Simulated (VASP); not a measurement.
These are r2SCAN meta-GGA, VASP's PBE PAW potentials (set 64) (plane waves; VASP) values and carry that method's errors.

VASP ran on this input.

INCAR:
```
PREC=Accurate
NSW=60   # most ionic steps
LREAL=.FALSE.   # projection in real space or not
ENCUT=400   # plane-wave cut-off (eV)
IBRION=2   # conjugate gradients
SIGMA=0.05
LASPH=.TRUE.   # aspherical one-centre terms
SYSTEM=CsSnBr3
LMAXMIX=4   # l cut-off of mixed one-centre charges
METAGGA=R2SCAN
ISIF=3
ISMEAR=0
EDIFFG=-0.02   # ionic stop
LWAVE=.FALSE.
LCHARG=.FALSE.
NELM=100
EDIFF=1E-6
LMIXTAU=.TRUE.
ALGO=Normal
```

File KPOINTS:
```
Automatic mesh
0
Gamma
4 4 4
0 0 0
```

POSCAR:
```
CsSnBr3
1.0
  5.8373625476   0.0000000000   0.0000000000
  0.0000000000   5.8373625476   0.0000000000
  0.0000000000   0.0000000000   5.8373625476
Cs Sn Br
1 1 3
direct
  0.0000000000   0.0000000000   0.0000000000
  0.5000000000   0.5000000000   0.5000000000
  0.0000000000   0.5000000000   0.5000000000
  0.5000000000   0.5000000000   0.0000000000
  0.5000000000   0.0000000000   0.5000000000
```

POTCAR, in this order: Cs_sv Sn_d Br (PBE.64 set). Program: vasp_std.

The run wrote:

**OSZICAR**
```
       N       E                     dE             d eps       ncg     rms          rms(c)
DAV:   1     0.271020755568E+03    0.27102E+03   -0.17285E+04   520   0.138E+03
DAV:   2    -0.601192320348E+02   -0.33114E+03   -0.32221E+03   646   0.314E+02
DAV:   3    -0.103423212420E+03   -0.43304E+02   -0.43010E+02   588   0.130E+02
DAV:   4    -0.105166435047E+03   -0.17432E+01   -0.17322E+01   660   0.311E+01
DAV:   5    -0.105199736027E+03   -0.33301E-01   -0.33281E-01   646   0.385E+00    0.475E+00
DAV:   6    -0.100053962750E+03    0.51458E+01   -0.22227E+00   684   0.140E+01    0.333E+00
DAV:   7    -0.944242496552E+02    0.56297E+01   -0.16296E+00   554   0.700E+00    0.121E+00
DAV:   8    -0.956336808269E+02   -0.12094E+01   -0.57407E-01   640   0.404E+00    0.521E-01
DAV:   9    -0.957507345107E+02   -0.11705E+00   -0.64970E-01   524   0.595E+00    0.774E-01
DAV:  10    -0.962358251571E+02   -0.48509E+00   -0.19487E-01   524   0.355E+00    0.409E-01
DAV:  11    -0.962168722197E+02    0.18953E-01   -0.22962E-02   600   0.117E+00    0.143E-01
DAV:  12    -0.962541049669E+02   -0.37233E-01   -0.77236E-02   522   0.248E+00    0.307E-01
DAV:  13    -0.962674027332E+02   -0.13298E-01   -0.12464E-02   528   0.995E-01    0.101E-01
DAV:  14    -0.962709539607E+02   -0.35512E-02   -0.34059E-03   534   0.469E-01    0.705E-02
DAV:  15    -0.962691660578E+02    0.17879E-02   -0.72751E-04   556   0.237E-01    0.331E-02
DAV:  16    -0.962710950141E+02   -0.19290E-02   -0.10543E-03   530   0.293E-01    0.371E-02
DAV:  17    -0.962711237814E+02   -0.28767E-04   -0.94189E-05   632   0.857E-02    0.284E-02
DAV:  18    -0.962710990884E+02    0.24693E-04   -0.89341E-06   582   0.307E-02    0.162E-02
DAV:  19    -0.962711625083E+02   -0.63420E-04   -0.12014E-05   532   0.313E-02    0.120E-02
DAV:  20    -0.962711758083E+02   -0.13300E-04   -0.32923E-06   516   0.160E-02    0.731E-03
DAV:  21    -0.962711846031E+02   -0.87948E-05   -0.45344E-06   516   0.198E-02    0.405E-03
DAV:  22    -0.962711843386E+02    0.26448E-06   -0.18963E-07   324   0.450E-03
   1 F= -.96271184E+02 E0= -.96271184E+02  d E =-.962712E+02
```

File OUTCAR:
```
------------------------ aborting loop because EDIFF is reached ----------------------------------------
  FORCE on cell =-STRESS in cart. coord.  units (eV):
  Direction    XX          YY          ZZ          XY          YZ          ZX
  --------------------------------------------------------------------------------------
  Total        0.0170012      0.0170012      0.0170012     -0.0000000     -0.0000000      0.0000000
  in kB        0.1369429      0.1369429      0.1369429     -0.0000000     -0.0000000      0.0000000
  external PRESSURE =       0.1369429 kB  Pullay stress =       0.0000000 kB
  volume of cell :      198.91
      direct lattice vectors                 reciprocal lattice vectors
     5.837362548  0.000000000  0.000000000     0.171310244  0.000000000  0.000000000
     0.000000000  5.837362548  0.000000000     0.000000000  0.171310244  0.000000000
     0.000000000  0.000000000  5.837362548     0.000000000  0.000000000  0.171310244
 POSITION                                       TOTAL-FORCE (eV/Angst)
 -----------------------------------------------------------------------------------
      0.00000      0.00000      0.00000         0.000000      0.000000      0.000000
      2.91868      2.91868      2.91868         0.000000      0.000000      0.000000
      0.00000      2.91868      2.91868         0.000000      0.000000      0.000000
      2.91868      2.91868      0.00000         0.000000      0.000000      0.000000
      2.91868      0.00000      2.91868         0.000000      0.000000      0.000000
 -----------------------------------------------------------------------------------
    total drift:                               -0.000000      0.000000     -0.000000
  FREE ENERGIE OF THE ION-ELECTRON SYSTEM (eV)
  ---------------------------------------------------
  free  energy   TOTEN  =       -96.2711843386 eV

  energy  without entropy=      -96.2711843386  energy(sigma->0) =      -96.27118434

 reached required accuracy - stopping structural energy minimisation
```
(Selected blocks of OUTCAR.)

**OUTCAR**
```
 val. band max:        2.0868679312   @ k =   0.5000   0.5000   0.5000

 cond. band min:       2.7641913912   @ k =   0.5000   0.5000   0.5000


 Fermi energy:         2.3309598296

 k-point     1 :       0.0000    0.0000    0.0000
  band No.  band energies     occupation
      1     -20.9618      2.00000
      2     -20.9235      2.00000
      3     -20.9235      2.00000
      4     -20.8881      2.00000
      5     -20.8881      2.00000
      6     -20.8881      2.00000
      7     -14.2943      2.00000
      8     -13.7437      2.00000
      9     -13.7437      2.00000
     10      -7.3934      2.00000
     11      -7.3934      2.00000
     12      -7.3934      2.00000
     13      -4.2742      2.00000
     14      -3.4792      2.00000
     15      -3.4792      2.00000
     16      -3.4792      2.00000
     17      -1.2234      2.00000
     18      -1.2234      2.00000
     19      -1.2234      2.00000
     20      -1.0925      2.00000
     21      -1.0925      2.00000
     22      -1.0925      2.00000
     23       4.6718      0.00000
     24       5.5874      0.00000
     25       5.5874      0.00000
     26       6.3195      0.00000

 k-point     2 :       0.2500    0.0000    0.0000
  band No.  band energies     occupation
      1     -20.9611      2.00000
      2     -20.9235      2.00000
      3     -20.9200      2.00000
      4     -20.8882      2.00000
      5     -20.8882      2.00000
      6     -20.8881      2.00000
      7     -14.2341      2.00000
      8     -13.8222      2.00000
      9     -13.7426      2.00000
     10      -7.3863      2.00000
     11      -7.3863      2.00000
     12      -7.3853      2.00000
     13      -5.1234      2.00000
     14      -3.4324      2.00000
     15      -3.4324      2.00000
     16      -2.2696      2.00000
     17      -1.3015      2.00000
     18      -1.3015      2.00000
     19      -1.2909      2.00000
     20      -1.1584      2.00000
     21      -1.1584      2.00000
     22      -0.9367      2.00000
...
```

Unless said otherwise, spin-orbit coupling is left out, though it shifts the bands of the heavy elements here.

The structure was generated: CsSnBr3 was put into the cubic-perovskite type (Pm-3m), which need not be its known phase. It was relaxed first, which changed the volume by +16 %. The start is the result of an earlier pass.
